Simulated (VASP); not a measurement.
These are HSE06 screened hybrid, VASP's PBE PAW potentials (set 64) (plane waves; VASP) values and carry that method's errors.

VASP ran on this input.

INCAR:
```
! general
SYSTEM    =  Ga36CN35
PREC      =  Normal
ENCUT     =  400
LREAL     =  Auto
LASPH     =  .TRUE.
ISYM      =  0
NELECT    =  286.0

! electronic loop
EDIFF     =  1E-5   ! SCF stop (eV)
NELM      =  50   ! most electronic steps
NELMIN    =  4
ALGO      =  Normal
LMAXMIX   =  4   ! l cut-off of mixed one-centre charges

! smearing
ISMEAR    =  0
SIGMA     =  0.05   ! width (eV)

! functional
GGA       =  PE   ! PBE
LHFCALC   =  .TRUE.
AEXX      =  0.25
HFSCREEN  =  0.2   ! 1/Angstrom
PRECFOCK  =  Fast

! ions
ISIF      =  0

! output
LWAVE     =  .FALSE.
LCHARG    =  .FALSE.
```

### POSCAR
```
Ga36CN35
1
    4.8683178927    -8.4321738171     0.0000000000
    4.8683178927     8.4321738171     0.0000000000
    0.0000000000     0.0000000000    10.5562839806
Ga N C
36 35 1
Direct
  0.2226879286   0.1114668467   0.2494324962
  0.1106353667   0.2219937779   0.0004696112
  0.2210196247   0.1108424526   0.7510743561
  0.1100554741   0.2216408588   0.5003569185
  0.2228321827   0.4443059891   0.2496220972
  0.1112535445   0.5556593325   0.0001792035
  0.2210221857   0.4433383324   0.7512229360
  0.1115330481   0.5563730798   0.5013485995
  0.2223365532   0.7777110979   0.2497477845
  0.1111756516   0.8888462171   0.0001407658
  0.2222308319   0.7778239168   0.7510540056
  0.1113812207   0.8882853507   0.5012486731
  0.5552969766   0.1112830586   0.2495424460
  0.4441735086   0.2216026608   0.9988993482
  0.5561325909   0.1106841788   0.7510552079
  0.4432608892   0.2207239008   0.5028327413
  0.5559561796   0.4441433123   0.2495874964
  0.4442142009   0.5555566914   0.9989885040
  0.5556167691   0.4441490051   0.7497347893
  0.4434140042   0.5551431872   0.5029014396
  0.5551989980   0.7765654174   0.2496042631
  0.4444370595   0.8887014973   0.0002461921
  0.5560176413   0.7782414945   0.7510038369
  0.4431616753   0.8878926338   0.5012776336
  0.8884674445   0.1108575448   0.2499998346
  0.7778374220   0.2221778252   0.0004701707
  0.8884419324   0.1109694664   0.7505940001
  0.7774623808   0.2221909832   0.5003910420
  0.8888287919   0.4447517844   0.2495223608
  0.7783663268   0.5558693964   0.9988386869
  0.8891482380   0.4438960314   0.7510488491
  0.7786735109   0.5560315924   0.5026013347
  0.8886442179   0.7773086159   0.2493605291
  0.7777718162   0.8890115544   0.0004091471
  0.8890197304   0.7788540284   0.7509987307
  0.7774141040   0.8887717679   0.5003197690
  0.2206935572   0.1099165234   0.4381326934
  0.1108328120   0.2219397762   0.1888662958
  0.2213282156   0.1107564229   0.9385227155
  0.1104979381   0.2218433422   0.6882823899
  0.2208021763   0.4440158160   0.4382394438
  0.1113766519   0.5555478658   0.1884958990
  0.2213652419   0.4438333214   0.9386386781
  0.1113912744   0.5558040191   0.6886781129
  0.2220205116   0.7776239681   0.4383389481
  0.1112693675   0.8888748887   0.1884726383
  0.2222989383   0.7778224246   0.9386967333
  0.1111877547   0.8887392329   0.6885675408
  0.5550257554   0.1097237601   0.4381896598
  0.4436542299   0.2204955137   0.1856767308
  0.5559421103   0.1106208403   0.9385076382
  0.4431747754   0.2200355473   0.6905399766
  0.4437208136   0.5557988798   0.1858121331
  0.5556528076   0.4443119360   0.9374791100
  0.4432607861   0.5560181097   0.6905602068
  0.5549771459   0.7779920117   0.4382850498
  0.4445287194   0.8886469252   0.1885592677
  0.5558943188   0.7783560932   0.9384675328
  0.4441508123   0.8885481780   0.6886038885
  0.8880400382   0.1107368118   0.4383757496
  0.7776365810   0.2223783310   0.1888883369
  0.8886224079   0.1110396800   0.9386218818
  0.7776183735   0.2222490765   0.6882905461
  0.8899457035   0.4445188821   0.4381884665
  0.7796119262   0.5564465651   0.1856800980
  0.8893105852   0.4440783478   0.9385006360
  0.7797422535   0.5566271953   0.6904023501
  0.8898134565   0.7787515929   0.4381027644
  0.7775818908   0.8885784419   0.1888327382
  0.8892534590   0.7786309804   0.9384673448
  0.7775126376   0.8888712432   0.6881815495
  0.5554839516   0.4440065746   0.4367324546
```

**KPOINTS**
```
Automatic mesh
0
Gamma
1 1 1
0 0 0
```

POTCAR, in this order: Ga N C (PBE.64 set). Program: vasp_gam. Read from the step before: WAVECAR.

The run wrote:

File OSZICAR:
```
       N       E                     dE             d eps       ncg     rms          rms(c)
DAV:   1    -0.526079769343E+03   -0.52608E+03   -0.22834E+01   360   0.125E+01    0.967E+00
DAV:   2    -0.526227305737E+03   -0.14754E+00   -0.76657E-01   456   0.163E+00    0.666E+00
DAV:   3    -0.526295363994E+03   -0.68058E-01   -0.17849E-01   428   0.110E+00    0.407E+00
DAV:   4    -0.526268241705E+03    0.27122E-01   -0.98968E-02   408   0.781E-01    0.233E+00
DAV:   5    -0.526251617538E+03    0.16624E-01   -0.17341E-02   432   0.321E-01    0.132E+00
DAV:   6    -0.526246562134E+03    0.50554E-02   -0.12248E-02   416   0.245E-01    0.717E-01
DAV:   7    -0.526245508330E+03    0.10538E-02   -0.30988E-03   416   0.113E-01    0.400E-01
DAV:   8    -0.526245145783E+03    0.36255E-03   -0.12376E-03   440   0.861E-02    0.223E-01
DAV:   9    -0.526245024431E+03    0.12135E-03   -0.70894E-04   424   0.653E-02    0.123E-01
DAV:  10    -0.526245009666E+03    0.14765E-04   -0.23593E-04   408   0.342E-02    0.701E-02
DAV:  11    -0.526244990743E+03    0.18924E-04   -0.95226E-05   408   0.229E-02    0.382E-02
DAV:  12    -0.526244995883E+03   -0.51402E-05   -0.47707E-05   344   0.139E-02
   1 F= -.52624500E+03 E0= -.52624500E+03  d E =-.165250E-05
```

### OUTCAR
```
------------------------ aborting loop because EDIFF is reached ----------------------------------------
  volume of cell :      866.68
      direct lattice vectors                 reciprocal lattice vectors
     4.868317893 -8.432173817  0.000000000     0.102704879 -0.059296690  0.000000000
     4.868317893  8.432173817  0.000000000     0.102704879  0.059296690  0.000000000
     0.000000000  0.000000000 10.556283981     0.000000000  0.000000000  0.094730305
  FREE ENERGIE OF THE ION-ELECTRON SYSTEM (eV)
  ---------------------------------------------------
  free  energy   TOTEN  =      -526.2449958830 eV

  energy  without entropy=     -526.2449942305  energy(sigma->0) =     -526.24499506

  exchange ACFDT corr.  =         0.00000000  see jH, gK, PRB 81, 115126
```
(Selected blocks of OUTCAR.)

File OUTCAR:
```
 val. band max:        1.9146135545   @ k =   0.0000   0.0000   0.0000

 cond. band min:       2.2376969512   @ k =   0.0000   0.0000   0.0000


 Fermi energy:         2.0761554096

 k-point     1 :       0.0000    0.0000    0.0000
  band No.  band energies     occupation
      1     -15.2233      2.00000
      2     -14.3254      2.00000
      3     -14.3059      2.00000
      4     -13.9671      2.00000
      5     -13.9663      2.00000
      6     -13.8882      2.00000
      7     -13.8670      2.00000
      8     -13.8476      2.00000
      9     -13.6941      2.00000
     10     -13.2971      2.00000
     11     -13.2965      2.00000
     12     -13.2153      2.00000
     13     -13.2117      2.00000
     14     -13.1909      2.00000
     15     -13.1890      2.00000
     16     -13.1640      2.00000
     17     -13.1544      2.00000
     18     -13.1496      2.00000
     19     -13.1466      2.00000
     20     -13.0905      2.00000
     21     -12.9715      2.00000
     22     -12.8348      2.00000
     23     -12.5771      2.00000
     24     -12.4505      2.00000
     25     -12.4378      2.00000
     26     -12.3863      2.00000
     27     -12.3706      2.00000
     28     -12.3624      2.00000
     29     -12.3491      2.00000
     30     -12.3342      2.00000
     31     -12.3115      2.00000
     32     -12.3097      2.00000
     33     -12.2741      2.00000
     34     -12.2547      2.00000
     35     -12.2274      2.00000
     36      -9.2126      2.00000
     37      -5.4131      2.00000
     38      -4.5795      2.00000
     39      -4.5714      2.00000
     40      -4.5594      2.00000
     41      -4.5324      2.00000
     42      -4.3781      2.00000
     43      -4.3422      2.00000
     44      -4.3340      2.00000
     45      -4.3185      2.00000
     46      -4.2811      2.00000
     47      -4.2365      2.00000
     48      -4.0194      2.00000
     49      -4.0150      2.00000
     50      -3.9937      2.00000
     51      -3.9827      2.00000
...
```

The cell is charged, with a uniform compensating background. The supercell is sampled at Γ alone, which is coarse: total energies, pressure and levels can be off, energies of defects by several tenths of an eV.

The cell is a supercell with a defect, built from GaN (wurtzite): C_N, charge +1. The cell's shape comes from a PBE relaxation. The run is not spin-polarised, so no state with unpaired spins was tried.
